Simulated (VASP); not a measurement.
# SnH2: band edges, masses and strain, part 2 of 3

Aim: the gap of SnH2, the masses at its band edges and their response to strain. The cell is generated by rule, not measured, and may not be a known phase.

VASP 6.6.1, plane waves and PAW; the level of theory is named at each step.

So far. Step 3 (Bands on a dense mesh): At -7.1 GPa the cell is away from the equilibrium volume of this level: left free, it would shrink.

The structure was built from a prototype and need not be the compound's stable phase.

### 4. Bands with spin-orbit coupling

This step: PBEsol, spin-orbit coupling; plane waves and PAW (Sn_d, H); invented cell (VASP 6.6.1).

Spin-orbit coupling can split and shift the band edges, more so for heavy elements, so the bands are solved again with spinors.

The input, INCAR:

```
SYSTEM = SnH2
PREC = Accurate
ENCUT = 400
EDIFF = 1E-06
NELM = 100
ISMEAR = 0
SIGMA = 0.02
LREAL = .FALSE.
ALGO = Normal
GGA = PS
LNONCOLLINEAR = .TRUE.
MAGMOM = 0 0 0 0 0 0 0 0 0
NBANDS = 28
GGA_COMPAT = .FALSE.
LASPH = .TRUE.
LSORBIT = .TRUE.
LORBIT = 11
LWAVE = .FALSE.
LCHARG = .FALSE.
KPAR = 4
ISIF = 2
```

The input, POSCAR:

```
SnH2
1.0
    0.0000000000      2.8220900000      2.8220900000
    2.8220900000      0.0000000000      2.8220900000
    2.8220900000      2.8220900000      0.0000000000
Sn H
1 2
Direct
    0.0000000000      0.0000000000      0.0000000000
    0.2500000000      0.2500000000      0.2500000000
    0.7500000000      0.7500000000      0.7500000000
```

The input, KPOINTS:

```
Automatic mesh
0
Gamma
8 8 8
0 0 0
```

The input, KPOINTS_OPT:

```
Line mode
16
Line-mode
Reciprocal
  0.00000000   0.00000000   0.00000000 GAMMA
  0.50000000   0.00000000   0.50000000 X

  0.50000000   0.00000000   0.50000000 X
  0.50000000   0.25000000   0.75000000 W

  0.50000000   0.25000000   0.75000000 W
  0.37500000   0.37500000   0.75000000 K

  0.37500000   0.37500000   0.75000000 K
  0.00000000   0.00000000   0.00000000 GAMMA

  0.00000000   0.00000000   0.00000000 GAMMA
  0.50000000   0.50000000   0.50000000 L

  0.50000000   0.50000000   0.50000000 L
  0.62500000   0.25000000   0.62500000 U

  0.62500000   0.25000000   0.62500000 U
  0.50000000   0.25000000   0.75000000 W

  0.50000000   0.25000000   0.75000000 W
  0.50000000   0.50000000   0.50000000 L

  0.50000000   0.50000000   0.50000000 L
  0.37500000   0.37500000   0.75000000 K

  0.62500000   0.25000000   0.62500000 U
  0.50000000   0.00000000   0.50000000 X
```

The projector-augmented-wave data sets are Sn_d and H (PBE family, release 64).

Started as:

```console
mpirun -np 4 vasp_ncl
```

Output:

```text
[... set-up lines as in an earlier step ...]
 entering main loop
       N       E                     dE             d eps       ncg     rms          rms(c)
DAV:   1     0.120886427406E+03    0.12089E+03   -0.64526E+03  1644   0.126E+03
DAV:   2     0.629078988415E+01   -0.11460E+03   -0.10931E+03  1632   0.363E+02
DAV:   3    -0.900267778032E+01   -0.15293E+02   -0.15068E+02  1980   0.120E+02
DAV:   4    -0.959892858182E+01   -0.59625E+00   -0.59501E+00  1880   0.259E+01
DAV:   5    -0.961891447667E+01   -0.19986E-01   -0.19985E-01  2352   0.451E+00    0.306E+00
DAV:   6    -0.930035706481E+01    0.31856E+00   -0.15596E-01  2088   0.488E+00    0.141E+00
DAV:   7    -0.925042506444E+01    0.49932E-01   -0.18162E-01  1956   0.288E+00    0.496E-01
DAV:   8    -0.925068399076E+01   -0.25893E-03   -0.18460E-02  1856   0.127E+00    0.289E-01
DAV:   9    -0.925209485823E+01   -0.14109E-02   -0.27072E-03  2156   0.691E-01    0.102E-01
DAV:  10    -0.925188440506E+01    0.21045E-03   -0.11879E-03  2056   0.445E-01    0.449E-02
DAV:  11    -0.925184370350E+01    0.40702E-04   -0.16685E-04  2096   0.119E-01    0.111E-02
DAV:  12    -0.925184973324E+01   -0.60297E-05   -0.24533E-05  1740   0.315E-02    0.842E-03
DAV:  13    -0.925184979521E+01   -0.61972E-07   -0.18118E-06  1540   0.102E-02
   1 F= -.92518498E+01 E0= -.92513385E+01  d E =-.102266E-02  mag=     0.0000     0.0000    -0.0000
 Start KPOINTS_OPT (optional k-point list driver)
k-point batch [1-29\160]
       N       E                     dE             ncg
DAV:   1    -0.134496492361E+04   -0.11093E+05     1668
DAV:   2    -0.463005951621E+04   -0.32851E+04     1660
DAV:   3    -0.507302221101E+04   -0.44296E+03     2044
DAV:   4    -0.508911400257E+04   -0.16092E+02     1888
DAV:   5    -0.508964763761E+04   -0.53364E+00     2436
DAV:   6    -0.508965348710E+04   -0.58495E-02     1944
DAV:   7    -0.508965368550E+04   -0.19839E-03     2492
DAV:   8    -0.508965368797E+04   -0.24768E-05     1652
DAV:   9    -0.508965368810E+04   -0.13250E-06     1288
[...]
k-point batch [146-160\160]
       N       E                     dE             ncg
DAV:   1     0.559855677114E+04   -0.81483E+04      860
DAV:   2     0.390898294950E+04   -0.16896E+04      888
DAV:   3     0.369089393428E+04   -0.21809E+03     1064
DAV:   4     0.368327261842E+04   -0.76213E+01      940
DAV:   5     0.368301962824E+04   -0.25299E+00     1312
DAV:   6     0.368301784336E+04   -0.17849E-02      964
DAV:   7     0.368301776141E+04   -0.81949E-04     1320
DAV:   8     0.368301776055E+04   -0.86681E-06      780
```

The job ended after 33 s (4 MPI ranks of Intel Xeon 6975P-C (Granite Rapids), shared host; peak memory 1.1 GiB; 2.2 min of CPU time).

Parts of OUTCAR (step 4):

```text
The static configuration has the point symmetry O_h .

 Found     29 irreducible k-points:

   k-points           NKPTS =     29   k-points in BZ     NKDIM =     29   number of bands    NBANDS=     28

   NELECT =      16.0000    total number of electrons

 E-fermi :   4.1860

 k-point     1 :       0.0000    0.0000    0.0000
  band No.  band energies     occupation
    ...
     10     -17.0895      1.00000
     11      -6.0972      1.00000
     12      -6.0972      1.00000
     13       3.6066      1.00000
     14       3.6066      1.00000
     15       7.2991      0.00000
     16       7.2991      0.00000
     17       7.7015      0.00000
     18       7.7015      0.00000
     19       8.1170      0.00000
    ...

 k-point     2 :       0.1250    0.0000    0.0000
  band No.  band energies     occupation
    ...
     10     -17.0870      1.00000
     11      -5.8875      1.00000
     12      -5.8875      1.00000
     13       3.2865      1.00000
     14       3.2865      1.00000
     15       5.6407      0.00000
     16       5.6407      0.00000
     17       7.3293      0.00000
     18       7.3293      0.00000
     19       7.8434      0.00000
    ...

  Total       -2.0943035     -2.0943035     -2.0943035      0.0000000     -0.0000000     -0.0000000
  in kB      -74.6461850    -74.6461850    -74.6461850      0.0000000     -0.0000000     -0.0000000
  external PRESSURE =     -74.6461850 kB  Pullay stress =       0.0000000 kB

 POSITION                                       TOTAL-FORCE (eV/Angst)
 -----------------------------------------------------------------------------------
      0.00000      0.00000      0.00000        -0.000000      0.000000      0.000000
      1.41105      1.41105      1.41105         0.000000      0.000000      0.000000
      4.23314      4.23314      4.23314        -0.000000     -0.000000     -0.000000
 -----------------------------------------------------------------------------------
    total drift:                               -0.000000     -0.000000      0.000000

  FREE ENERGIE OF THE ION-ELECTRON SYSTEM (eV)
  ---------------------------------------------------
  free  energy   TOTEN  =        -9.2518497952 eV

  energy  without entropy=       -9.2508271304  energy(sigma->0) =       -9.25133846

 Spin-Orbit-Coupling matrix elements
 Ion:    1  E_soc:     -0.0852622
 Ion:    2  E_soc:      0.0000000
 Ion:    3  E_soc:      0.0000000

 total charge
# of ion       s       p       d       tot
------------------------------------------
    1        1.358   0.646   9.983  11.987
    2        0.450   0.005   0.000   0.455
    3        0.450   0.005   0.000   0.455
--------------------------------------------------
tot          2.258   0.657   9.983  12.898

 magnetization (x)
# of ion       s       p       d       tot
------------------------------------------
    1       -0.000   0.000   0.000  -0.000
    2        0.000   0.000   0.000   0.000
    3        0.000   0.000   0.000   0.000
--------------------------------------------------
tot          0.000   0.000   0.000   0.000

 magnetization (y)
# of ion       s       p       d       tot
------------------------------------------
    1       -0.000   0.000   0.000  -0.000
    2        0.000   0.000   0.000   0.000
    3        0.000   0.000   0.000   0.000
--------------------------------------------------
tot         -0.000   0.000   0.000  -0.000

 magnetization (z)
# of ion       s       p       d       tot
------------------------------------------
    1       -0.000  -0.000   0.000  -0.000
    2       -0.000   0.000   0.000  -0.000
    3       -0.000   0.000   0.000  -0.000
--------------------------------------------------
tot         -0.000  -0.000   0.000  -0.000

[... 7 parts as in an earlier step ...]

[... 5 further parts left out ...]
```

LASPH is switched on together with spin-orbit coupling, so the change from the scalar run holds both.

This step gave:

* electronic steps: 13
* bands: 28
* irreducible k points: 29
* free energy (TOTEN): -9.252 eV
* energy at zero smearing: -9.251 eV
* Fermi energy: 4.186 eV
* pressure: -7.465 GPa

The spin moment in the PAW sphere vanishes on all atoms.

On-site spin-orbit energy by atom:

| atom | on-site spin-orbit energy (eV) |
| --- | --- |
| Sn1 | -0.0853 |
| H2 | 0.0000 |
| H3 | 0.0000 |

Electronic bands along the path, in eV, zero at the Fermi level; # counts the bands kept:

| point | #3 | #4 | #5 | #6 | #7 | #8 | #9 | #10 |
| --- | --- | --- | --- | --- | --- | --- | --- | --- |
| Γ | -0.58 | -0.58 | 3.11 | 3.11 | 3.52 | 3.52 | 3.93 | 3.93 |
| 0.47 of the way | -1.39 | -1.39 | -0.88 | -0.88 | 1.54 | 1.54 | 1.93 | 1.93 |
| X | -5.71 | -5.71 | -2.12 | -2.12 | 0.28 | 0.28 | 0.62 | 0.62 |
| 0.47 of the way | -5.45 | -5.45 | -3.10 | -3.10 | -0.10 | -0.10 | 1.83 | 1.83 |
| W | -4.60 | -4.60 | -4.49 | -4.49 | -0.57 | -0.57 | 4.47 | 4.47 |
| 0.53 of the way | -4.99 | -4.99 | -3.86 | -3.86 | -0.09 | -0.09 | 2.85 | 2.85 |
| K | -5.12 | -5.12 | -3.63 | -3.63 | 0.95 | 0.95 | 1.41 | 1.41 |
| 0.47 of the way | -2.63 | -2.63 | -1.80 | -1.80 | 2.81 | 2.81 | 3.48 | 3.48 |
| Γ | -0.58 | -0.58 | 3.11 | 3.11 | 3.52 | 3.52 | 3.93 | 3.93 |
| 0.53 of the way | -2.67 | -2.67 | 0.29 | 0.29 | 2.64 | 2.64 | 3.12 | 3.12 |
| L | -5.56 | -5.56 | 0.08 | 0.08 | 2.22 | 2.22 | 2.70 | 2.70 |
| 0.53 of the way | -5.20 | -5.20 | -2.19 | -2.19 | 1.69 | 1.69 | 2.31 | 2.31 |
| U | -5.12 | -5.12 | -3.63 | -3.63 | 0.95 | 0.95 | 1.41 | 1.41 |
| 0.47 of the way | -4.99 | -4.99 | -3.86 | -3.86 | -0.09 | -0.09 | 2.85 | 2.85 |
| W | -4.60 | -4.60 | -4.49 | -4.49 | -0.57 | -0.57 | 4.47 | 4.47 |
| 0.53 of the way | -5.19 | -5.19 | -2.19 | -2.19 | 1.09 | 1.09 | 3.64 | 3.64 |
| L | -5.56 | -5.56 | 0.08 | 0.08 | 2.22 | 2.22 | 2.70 | 2.70 |
| 0.47 of the way | -5.28 | -5.28 | -1.82 | -1.82 | 1.82 | 1.82 | 2.49 | 2.49 |
| K | -5.12 | -5.12 | -3.63 | -3.63 | 0.95 | 0.95 | 1.41 | 1.41 |
| jump to U | -5.12 | -5.12 | -3.63 | -3.63 | 0.95 | 0.95 | 1.41 | 1.41 |
| 0.47 of the way | -5.54 | -5.54 | -2.86 | -2.86 | 0.54 | 0.54 | 0.91 | 0.91 |
| X | -5.71 | -5.71 | -2.12 | -2.12 | 0.28 | 0.28 | 0.62 | 0.62 |

Of the projections kept (Sn, H), the largest for each band there; the rest of the weight can lie on other orbitals:

| point | #3 | #4 | #5 | #6 | #7 | #8 | #9 | #10 |
| --- | --- | --- | --- | --- | --- | --- | --- | --- |
| Γ | H 1.00 | H 1.00 | Sn 1.00 | Sn 1.00 | Sn 0.59 | Sn 0.59 | Sn 1.00 | Sn 1.00 |
| X | H 0.51 | H 0.51 | H 0.85 | H 0.85 | Sn 0.98 | Sn 0.98 | Sn 0.98 | Sn 0.98 |
| W | H 0.54 | H 0.54 | H 0.55 | H 0.55 | Sn 0.97 | Sn 0.97 | Sn 0.64 | Sn 0.64 |
| K | H 0.52 | H 0.52 | Sn 0.55 | Sn 0.55 | Sn 0.96 | Sn 0.96 | Sn 0.64 | Sn 0.64 |
| Γ | H 1.00 | H 1.00 | Sn 1.00 | Sn 1.00 | Sn 0.59 | Sn 0.59 | Sn 1.00 | Sn 1.00 |
| L | Sn 0.53 | Sn 0.53 | H 0.51 | H 0.51 | Sn 0.98 | Sn 0.98 | Sn 0.99 | Sn 0.99 |

### 5. Orbitals for bands with HSE06, ENCUT 400

This step: PBE; plane waves and PAW (Sn_d, H); invented cell (VASP 6.6.1).

The hybrid starts from PBE orbitals, which saves many expensive cycles.

The input, INCAR:

```
SYSTEM = SnH2
PREC = Accurate
ENCUT = 400
EDIFF = 1E-05
NELM = 100
ISMEAR = 0
SIGMA = 0.02
LREAL = .FALSE.
ALGO = Normal
GGA = PE
NBANDS = 14
LORBIT = 11
LWAVE = .TRUE.
LCHARG = .FALSE.
KPAR = 4
```

POSCAR is that of step 4.

The input, KPOINTS:

```
Automatic mesh
0
Gamma
4 4 4
0 0 0
```

Started as:

```console
mpirun -np 4 vasp_std
```

Output:

```text
[banner, memory and clock lines left out]
running    4 mpi-ranks, on    1 nodes
 distrk:  each k-point on    1 cores,    4 groups
 distr:  one band on    1 cores,    1 groups

 POSCAR found type information on POSCAR SnH
 POSCAR found :  2 types and       3 ions
 LDA part: xc-table for (Slater+PW92), standard interpolation
 POSCAR, INCAR and KPOINTS ok, starting setup
 FFT: planning ... GRIDC
 FFT: planning ... GRID_SOFT
 FFT: planning ... GRID
 WAVECAR not read
 entering main loop
       N       E                     dE             d eps       ncg     rms          rms(c)
DAV:   1     0.795563629933E+02    0.79556E+02   -0.65663E+03   230   0.114E+03
DAV:   2    -0.309788557965E+01   -0.82654E+02   -0.78638E+02   236   0.293E+02
DAV:   3    -0.927602072132E+01   -0.61781E+01   -0.61492E+01   290   0.751E+01
DAV:   4    -0.942334428853E+01   -0.14732E+00   -0.14731E+00   254   0.131E+01
DAV:   5    -0.942956052446E+01   -0.62162E-02   -0.62162E-02   336   0.233E+00    0.341E+00
DAV:   6    -0.905225344242E+01    0.37731E+00   -0.23058E-01   284   0.480E+00    0.152E+00
DAV:   7    -0.897964484908E+01    0.72609E-01   -0.18283E-01   266   0.271E+00    0.321E-01
DAV:   8    -0.898340045546E+01   -0.37556E-02   -0.26220E-02   272   0.182E+00    0.124E-01
DAV:   9    -0.898381661817E+01   -0.41616E-03   -0.76324E-04   284   0.277E-01    0.653E-02
DAV:  10    -0.898390741342E+01   -0.90795E-04   -0.22266E-04   248   0.170E-01    0.245E-02
DAV:  11    -0.898392156411E+01   -0.14151E-04   -0.34051E-05   268   0.650E-02    0.115E-02
DAV:  12    -0.898391851958E+01    0.30445E-05   -0.40181E-06   154   0.251E-02
   1 F= -.89839185E+01 E0= -.89832482E+01  d E =-.134066E-02
 writing wavefunctions
```

It took 1.6 s on 4 MPI ranks; peak memory 0.55 GiB; 4.3 s of CPU time.

From OUTCAR (step 5):

```text
   k-points           NKPTS =      8   k-points in BZ     NKDIM =      8   number of bands    NBANDS=     14

   NELECT =      16.0000    total number of electrons

 E-fermi :   4.6015

 k-point     1 :       0.0000    0.0000    0.0000
  band No.  band energies     occupation
    ...
      3     -17.5461      2.00000
      4     -17.5403      2.00000
      5     -17.5403      2.00000
      6      -5.9469      2.00000
      7       3.6007      2.00000
      8       7.7182      0.00000
      9       8.0160      0.00000
     10       8.0160      0.00000
     11       8.0160      0.00000
     12      11.8812      0.00000
    ...

  Total       -1.5654689     -1.5654689     -1.5654689      0.0000000     -0.0000000     -0.0000000
  in kB      -55.7972062    -55.7972062    -55.7972062      0.0000000     -0.0000000     -0.0000000
  external PRESSURE =     -55.7972062 kB  Pullay stress =       0.0000000 kB

 POSITION                                       TOTAL-FORCE (eV/Angst)
 -----------------------------------------------------------------------------------
      0.00000      0.00000      0.00000         0.000000      0.000000      0.000000
      1.41105      1.41105      1.41105         0.000000      0.000000      0.000000
      4.23314      4.23314      4.23314        -0.000000     -0.000000     -0.000000
 -----------------------------------------------------------------------------------
    total drift:                               -0.000000     -0.000000      0.000000

  FREE ENERGIE OF THE ION-ELECTRON SYSTEM (eV)
  ---------------------------------------------------
  free  energy   TOTEN  =        -8.9839185196 eV

  energy  without entropy=       -8.9825778619  energy(sigma->0) =       -8.98324819

[... 6 parts as in an earlier step ...]

[... 10 further parts left out ...]
```

The k-mesh is coarse for a metal.

Numbers from this step:

| Property | Result |
| --- | --- |
| electronic steps | 12 |
| bands | 14 |
| irreducible k points | 8 |
| free energy (TOTEN) | -8.984 eV |
| energy at zero smearing | -8.983 eV |
| Fermi energy | 4.601 eV |
| pressure | -5.580 GPa |

The run ends at a pressure of -5.58 GPa.

(Part 2 of 3 ends here.)

[Lines on the potential files, build, host, timing and source positions are cut from VASP's logs without a mark.]

[Logs are printed without paths, hosts, clocks, repeated set-up lines and the standing remarks that a program may print on its own settings, such as how far it seeks lower states.]

[Hosts, paths, dates, database ids (printed as entryN), source tags and the programs' standing remarks are cut or masked in the printed files.]

[In band tables of VASP the shares of atoms and orbitals are scaled to a sum of 1 inside the atoms' spheres.]
